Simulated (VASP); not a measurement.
Computed with revTPSS meta-GGA, VASP's PBE PAW potentials (set 64) (plane waves; VASP).

VASP ran on this input.

### KPOINTS
```
kpoints
0
Gamma
  6 6 6
```

### INCAR
```
ALGO = Normal
EDIFF = 1E-7
ENCUT = 520
ISIF = 2
ISMEAR = 0
LASPH = T
LCHARG = F
LMAXMIX = 4
LMIXTAU = T
LREAL = F
LWAVE = F
METAGGA = RTPSS
NELM = 100
PREC = Accurate
SIGMA = 0.05
SYSTEM = CsBr
```

**POSCAR**
```
CsBr
1
    4.3785619323     0.0000000000     0.0000000000
    0.0000000000     4.3785619323     0.0000000000
    0.0000000000     0.0000000000     4.3785619323
Cs Br
1 1
Direct
  0.0000000000   0.0000000000   0.0000000000
  0.5000000000   0.5000000000   0.5000000000
```

POTCAR, in this order: Cs_sv Br (PBE.64 set). Program: vasp_std.

Unless said otherwise, spin-orbit coupling is left out, though it shifts the bands of the heavy elements here.

**Question.** What does the run give for the energy per atom (σ→0), band gap (on the k-mesh)?

**Answer.** 
```json
{
 "energy per atom (σ→0)": "11662 meV/atom",
 "band gap (on the k-mesh)": "4.62 eV"
}
```

OSZICAR:
```
...
DAV:  13     0.233244425085E+02   -0.56397E-02   -0.14763E-03   520   0.467E-01    0.221E-02
DAV:  14     0.233244510402E+02    0.85317E-05   -0.47728E-05   588   0.953E-02    0.177E-02
DAV:  15     0.233244758699E+02    0.24830E-04   -0.11727E-04   544   0.730E-02    0.631E-03
DAV:  16     0.233244255269E+02   -0.50343E-04   -0.23815E-05   512   0.450E-02    0.324E-03
DAV:  17     0.233244230135E+02   -0.25135E-05   -0.19102E-06   564   0.129E-02    0.433E-03
DAV:  18     0.233244233116E+02    0.29814E-06   -0.15289E-06   560   0.961E-03    0.134E-03
DAV:  19     0.233244232797E+02   -0.31857E-07   -0.29709E-07   512   0.621E-03
   1 F= 0.23324423E+02 E0= 0.23324423E+02  d E =-.300977E-11
```

The compound is CsBr in the CsCl type structure. VASP counts the total energy from the reference atoms of the PBE potentials, not from free atoms in revTPSS, so its positive sign doesn't mean that the crystal is unbound. This cell is one point of a volume scan, at 1.03 of the reference volume.
